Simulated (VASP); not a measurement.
Computed with SCAN meta-GGA, VASP's PBE PAW potentials (set 64) (plane waves; VASP).

Input for VASP

POSCAR:
```
VN
1
    0.0000000000     2.0700000000     2.0700000000
    2.0700000000     0.0000000000     2.0700000000
    2.0700000000     2.0700000000     0.0000000000
V N
1 1
Direct
  0.0000000000   0.0000000000   0.0000000000
  0.5000000000   0.5000000000   0.5000000000
```

**INCAR**
```
SYSTEM  =  VN
PREC  =  Accurate; ENCUT  =  520; LREAL  =  .FALSE.
LASPH  =  .TRUE.
EDIFF  =  1E-6; NELM  =  100; ALGO  =  Normal
LMAXMIX  =  4; LMIXTAU  =  .TRUE.
ISMEAR  =  1; SIGMA  =  0.1
METAGGA  =  SCAN
IBRION  =  2; NSW  =  60; ISIF  =  3
EDIFFG  =  -0.01
LWAVE  =  .FALSE.; LCHARG  =  .FALSE.
```

File KPOINTS:
```
kpoints
0
gamma
14 14 14
```

POTCAR, in this order: V_sv N (PBE.64 set). Program: vasp_std.

What VASP printed:

File OSZICAR:
```
       N       E                     dE             d eps       ncg     rms          rms(c)
DAV:   1     0.137468085953E+03    0.13747E+03   -0.10200E+04  2704   0.160E+03
DAV:   2    -0.316783232034E+02   -0.16915E+03   -0.16421E+03  2919   0.439E+02
DAV:   3    -0.395375431891E+02   -0.78592E+01   -0.77469E+01  2990   0.966E+01
DAV:   4    -0.396579423681E+02   -0.12040E+00   -0.12026E+00  3084   0.117E+01
DAV:   5    -0.396592211147E+02   -0.12787E-02   -0.12787E-02  3051   0.117E+00    0.326E+01
DAV:   6    -0.289700694127E+02    0.10689E+02   -0.40151E+01  3514   0.881E+01    0.996E+00
DAV:   7    -0.292813461907E+02   -0.31128E+00   -0.10959E+01  3176   0.441E+01    0.894E+00
DAV:   8    -0.291285553819E+02    0.15279E+00   -0.11111E+00  2905   0.139E+01    0.157E+00
DAV:   9    -0.290948886967E+02    0.33667E-01   -0.20310E-01  2759   0.565E+00    0.689E-01
DAV:  10    -0.290744533911E+02    0.20435E-01   -0.30818E-02  2704   0.287E+00    0.301E-01
DAV:  11    -0.290724349452E+02    0.20184E-02   -0.60516E-03  2739   0.109E+00    0.898E-02
DAV:  12    -0.290733367181E+02   -0.90177E-03   -0.42593E-04  2819   0.250E-01    0.567E-02
DAV:  13    -0.290736787466E+02   -0.34203E-03   -0.30003E-04  2734   0.179E-01    0.103E-02
DAV:  14    -0.290736724551E+02    0.62915E-05   -0.33666E-05  2724   0.682E-02    0.655E-03
DAV:  15    -0.290736686437E+02    0.38114E-05   -0.26085E-06  2680   0.226E-02    0.487E-03
DAV:  16    -0.290736668979E+02    0.17458E-05   -0.59922E-06  2704   0.365E-02    0.289E-03
DAV:  17    -0.290736608237E+02    0.60742E-05   -0.36295E-06  2704   0.289E-02    0.513E-04
DAV:  18    -0.290736606980E+02    0.12562E-06   -0.76728E-08  1352   0.342E-03
   1 F= -.29073661E+02 E0= -.29073716E+02  d E =-.290737E+02
       N       E                     dE             d eps       ncg     rms          rms(c)
DAV:   1    -0.303098890089E+02   -0.12362E+01   -0.30076E+01  2719   0.866E+01    0.148E+01
DAV:   2    -0.291344381192E+02    0.11755E+01   -0.45855E+00  2719   0.349E+01    0.290E+00
DAV:   3    -0.290881649704E+02    0.46273E-01   -0.34948E-01  3068   0.753E+00    0.179E+00
DAV:   4    -0.290530940403E+02    0.35071E-01   -0.15797E-01  2929   0.539E+00    0.970E-01
DAV:   5    -0.290512346941E+02    0.18593E-02   -0.19837E-02  2834   0.172E+00    0.278E-01
DAV:   6    -0.290476677415E+02    0.35670E-02   -0.20355E-02  2844   0.166E+00    0.148E-01
DAV:   7    -0.290496552533E+02   -0.19875E-02   -0.19014E-03  2759   0.581E-01    0.288E-02
DAV:   8    -0.290496435370E+02    0.11716E-04   -0.10770E-04  2999   0.935E-02    0.391E-02
DAV:   9    -0.290496157429E+02    0.27794E-04   -0.42602E-05  2709   0.769E-02    0.159E-02
DAV:  10    -0.290496279983E+02   -0.12255E-04   -0.25698E-06  2709   0.217E-02    0.697E-03
DAV:  11    -0.290496276256E+02    0.37275E-06   -0.10238E-06  1360   0.115E-02
   2 F= -.29049628E+02 E0= -.29049759E+02  d E =0.240331E-01
       N       E                     dE             d eps       ncg     rms          rms(c)
DAV:   1    -0.295708488435E+02   -0.52122E+00   -0.11273E+01  2704   0.557E+01    0.879E+00
DAV:   2    -0.291916952311E+02    0.37915E+00   -0.25068E+00  2709   0.252E+01    0.253E+00
DAV:   3    -0.291039072113E+02    0.87788E-01   -0.27603E-01  3221   0.726E+00    0.114E+00
DAV:   4    -0.290929737432E+02    0.10933E-01   -0.71217E-02  2829   0.261E+00    0.394E-01
DAV:   5    -0.290904950242E+02    0.24787E-02   -0.10136E-02  2920   0.132E+00    0.342E-01
DAV:   6    -0.290871123697E+02    0.33827E-02   -0.11292E-02  2844   0.133E+00    0.183E-01
DAV:   7    -0.290905021051E+02   -0.33897E-02   -0.40158E-03  2809   0.837E-01    0.122E-02
DAV:   8    -0.290905137464E+02   -0.11641E-04   -0.33169E-04  2714   0.223E-01    0.293E-02
DAV:   9    -0.290905506320E+02   -0.36886E-04   -0.18785E-05  2814   0.527E-02    0.675E-03
DAV:  10    -0.290905615580E+02   -0.10926E-04   -0.15459E-05  2774   0.504E-02    0.363E-03
DAV:  11    -0.290905674249E+02   -0.58669E-05   -0.53404E-07  1442   0.109E-02    0.421E-03
DAV:  12    -0.290905665491E+02    0.87582E-06   -0.32232E-08  1352   0.284E-03
   3 F= -.29090567E+02 E0= -.29090660E+02  d E =-.169059E-01
```

OUTCAR:
```
------------------------ aborting loop because EDIFF is reached ----------------------------------------
  FORCE on cell =-STRESS in cart. coord.  units (eV):
  Direction    XX          YY          ZZ          XY          YZ          ZX
  --------------------------------------------------------------------------------------
  Total       -0.0038002     -0.0038002     -0.0038002      0.0000000      0.0000000      0.0000000
  in kB       -0.3542843     -0.3542843     -0.3542843      0.0000000      0.0000000      0.0000000
  external PRESSURE =      -0.3542843 kB  Pullay stress =       0.0000000 kB
  volume of cell :       17.19
      direct lattice vectors                 reciprocal lattice vectors
     0.000000000  2.048225506  2.048225506    -0.244113746  0.244113746  0.244113746
     2.048225506 -0.000000000  2.048225506     0.244113746 -0.244113746  0.244113746
     2.048225506  2.048225506  0.000000000     0.244113746  0.244113746 -0.244113746
 POSITION                                       TOTAL-FORCE (eV/Angst)
 -----------------------------------------------------------------------------------
      0.00000      0.00000      0.00000        -0.000000     -0.000000     -0.000000
      2.04823      2.04823      2.04823         0.000000      0.000000      0.000000
 -----------------------------------------------------------------------------------
    total drift:                                0.000000     -0.000000     -0.000000
  FREE ENERGIE OF THE ION-ELECTRON SYSTEM (eV)
  ---------------------------------------------------
  free  energy   TOTEN  =       -29.0905665491 eV

  energy  without entropy=      -29.0908480562  energy(sigma->0) =      -29.09066038

 reached required accuracy - stopping structural energy minimisation
```
(Selected blocks of OUTCAR.)

### CONTCAR
```
VN
   1.00000000000000
     0.0000000000000000    2.0482255062593153    2.0482255062593153
     2.0482255062593153   -0.0000000000000000    2.0482255062593153
     2.0482255062593153    2.0482255062593153    0.0000000000000000
  V               N
     1     1
Direct
     0.0000000000000000    0.0000000000000000    0.0000000000000000
     0.5000000000000000    0.5000000000000000    0.5000000000000000
```

Energy and stress use the plane-wave basis of the starting cell.

The compound is VN in the rock salt structure, which distorts at low temperature. This run relaxes it. Symmetry was kept, so distortions that lower it aren't found. The run is not spin-polarised, so no magnetic state was tried. VASP warned that the highest band is occupied, so more bands are needed.
